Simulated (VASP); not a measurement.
BN (hex) is relaxed at rising pressure, each step from the one before. Symmetry mostly holds the structure type, and other phases were not tried. The mesh follows the cell, and a change of mesh leaves a small step in the series.

Consider the following.

```cif
data_B2N2
_chemical_formula_sum 'B2 N2'
_space_group_name_H-M_alt 'P 1'
_space_group_IT_number 1
_cell_length_a 2.50538
_cell_length_b 2.50538
_cell_length_c 6.82243
_cell_angle_alpha 90.000
_cell_angle_beta 90.000
_cell_angle_gamma 120.000
loop_
_space_group_symop_operation_xyz
  'x, y, z'
loop_
_atom_site_label
_atom_site_type_symbol
_atom_site_fract_x
_atom_site_fract_y
_atom_site_fract_z
_atom_site_occupancy
B1 B 0.33333 0.66667 0.25000 1
B2 B 0.66667 0.33333 0.75000 1
N1 N 0.66667 0.33333 0.25000 1
N2 N 0.33333 0.66667 0.75000 1
```

Computed with PBEsol GGA, VASP's PBE PAW potentials (set 64) (plane waves; VASP). Settings: 620 eV cut-off, 10×10×4 Γ-centred mesh, Gaussian smearing of 0.050 eV, potentials B N.

Without a dispersion term in the relaxation, distances and binding between the weakly bound layers, chains or molecules are unreliable, and so is what depends on them.

```tsv
P (GPa)	V (Å³/atom)	H − H(0) (eV/atom)	space group	k-mesh
0	9.27	0.000	P6_3/mmc	10×10×4
5	8.10	0.269	P6_3/mmc	10×10×4
10	7.59	0.515	P6_3/mmc	10×10×4
20	6.99	0.969	P6_3/mmc	10×10×4
30	6.58	1.394	P6_3/mmc	10×10×5
45	6.16	1.991	P6_3/mmc	10×10×5
```

Pressures at which the relaxation failed are left out.

The compound is BN in the hex structure.
